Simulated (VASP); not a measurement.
The system is MgCd2Te3.

```
CELL_PARAMETERS angstrom
4.28108 0.00000 0.00000
-2.14054 3.70752 0.00000
0.00000 0.00000 10.51134
ATOMIC_POSITIONS crystal
Mg 0.00000 0.00000 0.00000
Cd 0.33333 0.66667 0.67014
Cd 0.66667 0.33333 0.32986
Te 0.00000 0.00000 0.50000
Te 0.33333 0.66667 0.15613
Te 0.66667 0.33333 0.84387
```

The cell was built by a generator and needn't be a form met in nature.

```yaml
Program: VASP 6.6.1
Task: relaxation of cell and atoms
Functional: PBE
Potentials_or_basis: VASP PAW PBE potentials, release 64 (Mg, Cd, Te)
Cutoff: 520 eV
k_mesh: 4 × 4 × 2
Occupations: gaussian, width 0.15 eV
Spin: no spin polarisation
```

At the start: pressure 0.9 GPa; volume 27.81 Å³/atom.

**Question.** Where does the relaxation end?

**Answer.** Over 7 steps the energy falls by 2.3 meV/atom and the volume is 28.29 Å³/atom (+1.7 %); space group P-3m1 (No. 164, to 0.05 Å).

Step by step:
| step | energy change (eV) | largest force (eV/Å) | pressure (GPa) | volume (Å³) |
| --- | --- | --- | --- | --- |
| 1 | 0.0000 | 0.1724 | 0.86 | 166.84 |
| 2 | -0.0105 | 0.1264 | -0.10 | 170.49 |
| 3 | -0.0104 | 0.1230 | -0.19 | 170.64 |
| 4 | -0.0105 | 0.1239 | -0.30 | 170.56 |
| 5 | -0.0124 | 0.0912 | 0.31 | 169.25 |
| 6 | -0.0123 | 0.1008 | 0.14 | 169.52 |
| 7 | -0.0136 | 0.0647 | 0.07 | 169.72 |

Final structure:
```
CELL_PARAMETERS angstrom
4.31624 0.00000 0.00000
-2.15812 3.73798 0.00000
0.00000 0.00000 10.51916
ATOMIC_POSITIONS crystal
Mg 0.00000 0.00000 0.00000
Cd 0.33333 0.66667 0.67027
Cd 0.66667 0.33333 0.32973
Te 0.00000 0.00000 0.50000
Te 0.33333 0.66667 0.15801
Te 0.66667 0.33333 0.84199
```

Caveat: the k mesh is coarse (spacing up to 0.42 Å⁻¹), so the values aren't converged; the relaxation stopped at a loose force limit of 0.08 eV/Å, so its end isn't a converged minimum.

The PBE cell relaxation behind this (6 atoms in its input) took 45 s on one MPI rank of Intel Xeon 6975P-C (Granite Rapids). Command: `mpirun -np 1 vasp_std > vasp.out`. The host was shared with other jobs, which can slow a run.
